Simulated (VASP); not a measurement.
Na₂Te (space group Fm-3m): the band gap from VASP (plane waves, PAW) at several levels of theory. Gaps are without spin-orbit coupling. Each level names its cell: its own relaxed one, PBE's, or the starting one. A gap is the smallest over the k-mesh and a band path; hybrids may have named points in place of the path, and GW has the mesh alone.

| level | band gap (eV) |
|---|---|
| LDA (own cell) | 2.07 |
| PBEsol (own cell) | 2.01 |
| r2SCAN (own cell) | 2.71 |

The cell of the LDA (own cell) run:

```cif
data_Na8Te4
_chemical_formula_sum 'Na8 Te4'
_space_group_name_H-M_alt 'Fm-3m'
_space_group_IT_number 225
_space_group_name_Hall '-F 4 2 3'
_cell_length_a 7.11049
_cell_length_b 7.11049
_cell_length_c 7.11049
_cell_angle_alpha 90.000
_cell_angle_beta 90.000
_cell_angle_gamma 90.000
loop_
_atom_site_label
_atom_site_type_symbol
_atom_site_symmetry_multiplicity
_atom_site_Wyckoff_symbol
_atom_site_fract_x
_atom_site_fract_y
_atom_site_fract_z
_atom_site_occupancy
Na1 Na 8 c 0.25000 0.25000 0.25000 1
Te1 Te 4 a 0.00000 0.00000 0.00000 1
```
(The calculation used a cell of 3 atoms; values per cell refer to that cell.)

Only levels that ran to the end are used. Left out are those held back, those with too coarse a band path, GW runs whose mesh misses a band edge, hybrids' fits of cells that aren't cubic and levels without matching references; a question may draw on a part of the rest.

The structure comes from a computed database's Na2Te entry (Fm-3m); how it stands against other phases isn't given here.
